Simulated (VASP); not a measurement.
Computed with PBE GGA, VASP's PBE PAW potentials (set 64) (plane waves; VASP).

VASP input:

File POSCAR:
```
EuS
6.016580
  0.0000000000   0.5000000000   0.5000000000
  0.5000000000   0.0000000000   0.5000000000
  0.5000000000   0.5000000000   0.0000000000
Eu S
1 1
Cartesian
  0.0000000000   0.0000000000   0.0000000000
  0.5000000000   0.5000000000   0.5000000000
```

**INCAR**
```
ENCUT = 300   # plane-wave cut-off (eV)
ISMEAR = 0   # Gaussian
LCHARG = F
SYSTEM = EuS
ISIF = 2   # forces and stress, cell fixed
EDIFF = 1E-6
ALGO = Normal
LREAL = F   # projection in real space or not
LORBIT = 11   # lm-projected
SIGMA = 0.272   # width (eV)
LWAVE = F
NELM = 100
LASPH = T   # aspherical one-centre terms
GGA = PE
PREC = Accurate
LMAXMIX = 6   # l cut-off of mixed one-centre charges
ISPIN = 2   # spin-polarised
```

File KPOINTS:
```
kpoints
0
Gamma
10 10 10
0 0 0
```

POTCAR, in this order: Eu S (PBE.64 set). Program: vasp_std. The INCAR's line for the spin-polarised start is left out here.

Output

### OUTCAR
```
 ion  position               nearest neighbor table
   1  0.000  0.000  0.000-   2 3.01   2 3.01   2 3.01   2 3.01   2 3.01   2 3.01
   2  0.500  0.500  0.500-   1 3.01   1 3.01   1 3.01   1 3.01   1 3.01   1 3.01
  LATTYP: Found a face centered cubic cell.
 ALAT       =     6.0165800000
 Subroutine PRICEL returns:
 Original cell was already a primitive cell.
 Subroutine GETGRP returns: Found 48 space group operations
The static configuration has the point symmetry O_h .
The dynamic configuration has the point symmetry O_h .
The overall configuration has the point symmetry O_h .
 Subroutine INISYM returns: Found 48 space group operations
 Subroutine IBZKPT returns following result:
 Found     47 irreducible k-points:

 Following reciprocal coordinates:
            Coordinates               Weight
  0.000000  0.000000  0.000000      1.000000
  0.100000  0.000000  0.000000      8.000000
  0.200000  0.000000  0.000000      8.000000
  0.300000  0.000000  0.000000      8.000000
  0.400000  0.000000  0.000000      8.000000
  0.500000  0.000000  0.000000      4.000000
  0.100000  0.100000  0.000000      6.000000
  0.200000  0.100000  0.000000     24.000000
  0.300000  0.100000  0.000000     24.000000
  0.400000  0.100000  0.000000     24.000000
  0.500000  0.100000  0.000000     24.000000
 -0.400000  0.100000  0.000000     24.000000
 -0.300000  0.100000  0.000000     24.000000
 -0.200000  0.100000  0.000000     24.000000
 -0.100000  0.100000  0.000000     12.000000
  0.200000  0.200000  0.000000      6.000000
  0.300000  0.200000  0.000000     24.000000
  0.400000  0.200000  0.000000     24.000000
  0.500000  0.200000  0.000000     24.000000
 -0.400000  0.200000  0.000000     24.000000
 -0.300000  0.200000  0.000000     24.000000
 -0.200000  0.200000  0.000000     12.000000
  0.300000  0.300000  0.000000      6.000000
  0.400000  0.300000  0.000000     24.000000
  0.500000  0.300000  0.000000     24.000000
 -0.400000  0.300000  0.000000     24.000000
 -0.300000  0.300000  0.000000     12.000000
  0.400000  0.400000  0.000000      6.000000
  0.500000  0.400000  0.000000     24.000000
 -0.400000  0.400000  0.000000     12.000000
  0.500000  0.500000  0.000000      3.000000
  0.300000  0.200000  0.100000     24.000000
  0.400000  0.200000  0.100000     48.000000
  0.500000  0.200000  0.100000     48.000000
 -0.400000  0.200000  0.100000     24.000000
  0.400000  0.300000  0.100000     24.000000
  0.500000  0.300000  0.100000     48.000000
 -0.400000  0.300000  0.100000     48.000000
 -0.300000  0.300000  0.100000     48.000000
 -0.200000  0.300000  0.100000     24.000000
   k-points           NKPTS =     47   k-points in BZ     NKDIM =     47   number of bands    NBANDS=     19
   number of dos      NEDOS =    301   number of ions     NIONS =      2
   total plane-waves  NPLWV =  13824
   dimension x,y,z NGX =    24 NGY =   24 NGZ =   24
   dimension x,y,z NGXF=    48 NGYF=   48 NGZF=   48
   ions per type =               1   1
   PREC   = accura    normal or accurate (medium, high low for compatibility)
   ISTART =      0    job   : 0-new  1-cont  2-samecut
   ICHARG =      2    charge: 1-file 2-atom 10-const
   ISPIN  =      2    spin polarized calculation?
   LNONCOLLINEAR =      F non collinear calculations
   LSORBIT =      F    spin-orbit coupling
   INIWAV =      1    electr: 0-lowe 1-rand  2-diag
   ENCUT  =  300.0 eV  22.05 Ry    4.70 a.u.   6.01  6.01  6.01*2*pi/ulx,y,z
   NELM   =    100;   NELMIN=  2; NELMDL= -5     # of ELM steps
   EDIFF  = 0.1E-05   stopping-criterion for ELM
   LREAL  =      F    real-space projection
   NLSPLINE    = F    spline interpolate recip. space projectors
...
```

**OSZICAR**
```
       N       E                     dE             d eps       ncg     rms          rms(c)
DAV:   1     0.128161129338E+03    0.12816E+03   -0.69663E+03  3943   0.170E+03
DAV:   2     0.222591118272E+01   -0.12594E+03   -0.11298E+03  4285   0.213E+02
DAV:   3    -0.153660095328E+02   -0.17592E+02   -0.17383E+02  4104   0.890E+01
DAV:   4    -0.174304333943E+02   -0.20644E+01   -0.20561E+01  6189   0.264E+01
DAV:   5    -0.175224178877E+02   -0.91984E-01   -0.91941E-01  5806   0.599E+00    0.301E+01
DAV:   6    -0.206535361849E+02   -0.31311E+01   -0.27702E+00  4322   0.141E+01    0.183E+01
DAV:   7    -0.199254688662E+02    0.72807E+00   -0.24942E+00  5102   0.160E+01    0.993E+00
DAV:   8    -0.198784894578E+02    0.46979E-01   -0.20470E+00  4760   0.134E+01    0.811E+00
DAV:   9    -0.198231000256E+02    0.55389E-01   -0.35480E-01  5467   0.606E+00    0.244E+00
DAV:  10    -0.198206930649E+02    0.24070E-02   -0.34381E-02  6337   0.139E+00    0.100E+00
DAV:  11    -0.198208763898E+02   -0.18332E-03   -0.49963E-03  5869   0.359E-01    0.603E-01
DAV:  12    -0.198209044331E+02   -0.28043E-04   -0.12417E-03  5985   0.323E-01    0.378E-01
DAV:  13    -0.198209480499E+02   -0.43617E-04   -0.13985E-04  6009   0.104E-01    0.158E-01
DAV:  14    -0.198209912760E+02   -0.43226E-04   -0.69471E-05  4823   0.709E-02    0.612E-02
DAV:  15    -0.198209910096E+02    0.26640E-06   -0.61843E-06  5799   0.187E-02
   1 F= -.19820991E+02 E0= -.19795369E+02  d E =-.512437E-01  mag=     6.9581
```

### OUTCAR
```
------------------------ aborting loop because EDIFF is reached ----------------------------------------
  FORCE on cell =-STRESS in cart. coord.  units (eV):
  Direction    XX          YY          ZZ          XY          YZ          ZX
  --------------------------------------------------------------------------------------
  Total       -1.8981518     -1.8981518     -1.8981518      0.0000000      0.0000000      0.0000000
  in kB      -55.8537611    -55.8537611    -55.8537611      0.0000000      0.0000000      0.0000000
  external PRESSURE =     -55.8537611 kB  Pullay stress =       0.0000000 kB
  volume of cell :       54.45
      direct lattice vectors                 reciprocal lattice vectors
     0.000000000  3.008290000  3.008290000    -0.166207380  0.166207380  0.166207380
     3.008290000  0.000000000  3.008290000     0.166207380 -0.166207380  0.166207380
     3.008290000  3.008290000  0.000000000     0.166207380  0.166207380 -0.166207380
  FREE ENERGIE OF THE ION-ELECTRON SYSTEM (eV)
  ---------------------------------------------------
  free  energy   TOTEN  =       -19.8209910096 eV

  energy  without entropy=      -19.7697472628  energy(sigma->0) =      -19.79536914

 total charge

# of ion       s       p       d       f       tot
--------------------------------------------------
    1        2.026   5.732   0.303   6.650  14.711
    2        1.316   2.424   0.000   0.000   3.740
--------------------------------------------------
tot          3.342   8.156   0.303   6.650  18.451

 magnetization (x)

# of ion       s       p       d       f       tot
--------------------------------------------------
    1       -0.015  -0.104   0.086   6.621   6.589
    2       -0.006  -0.063   0.000   0.000  -0.069
--------------------------------------------------
tot         -0.021  -0.166   0.086   6.621   6.520
```
(Selected blocks of OUTCAR.)

**OUTCAR**
```
 val. band max:        4.1968012837   @ k =   0.4000   0.3000   0.0000

 cond. band min:       4.2604834337   @ k =  -0.4000   0.5000   0.1000


 Fermi energy:         4.2378122948

 spin component 1

 k-point     1 :       0.0000    0.0000    0.0000
  band No.  band energies     occupation
      1     -37.5004      1.00000
      2     -16.2173      1.00000
      3     -16.2173      1.00000
      4     -16.2173      1.00000
      5      -9.2753      1.00000
      6       1.3661      1.00000
      7       1.3661      1.00000
      8       1.3661      1.00000
      9       3.6722      0.99836
     10       3.8233      0.98442
     11       3.8233      0.98442
     12       3.8234      0.98441
     13       4.1141      0.73989
     14       4.1141      0.73989
     15       4.1141      0.73989
     16       4.7581      0.00341
     17       5.1916      0.00000
     18       5.1916      0.00000
     19       5.1917      0.00000

 k-point     2 :       0.1000    0.0000    0.0000
  band No.  band energies     occupation
      1     -37.4993      1.00000
      2     -16.2461      1.00000
      3     -16.2193      1.00000
      4     -16.2193      1.00000
      5      -9.2053      1.00000
      6       0.9984      1.00000
      7       1.2390      1.00000
      8       1.2390      1.00000
      9       3.6683      0.99847
     10       3.8066      0.98752
     11       3.8066      0.98751
     12       3.8245      0.98419
     13       3.9876      0.90335
     14       4.0269      0.86360
     15       4.0269      0.86360
     16       5.0922      0.00000
     17       5.3774      0.00000
     18       5.3774      0.00000
     19       5.4755      0.00000

 k-point     3 :       0.2000    0.0000    0.0000
  band No.  band energies     occupation
      1     -37.4966      1.00000
      2     -16.3206      1.00000
      3     -16.2251      1.00000
      4     -16.2250      1.00000
      5      -9.0199      1.00000
...
```

At this cut-off the stress carries a Pulay error, which pulls relaxed volumes low. The run has a spin-polarised start. Other spin orders were not tried in this run.

The structure comes from a computed database's EuS entry; how it stands against other phases isn't given here. The cell was not relaxed at this level.

EuS is a ferromagnetic semiconductor. Plain PBE, with no Hubbard U, puts the filled Eu 4f levels too high, right at the Fermi level, and gives a metal on this mesh. The band edges printed above are therefore no sign of a true gap. The smearing of 0.272 eV is wide and spreads the fractional occupations further. The metallic result is a failure of plain PBE here, not a property of EuS.
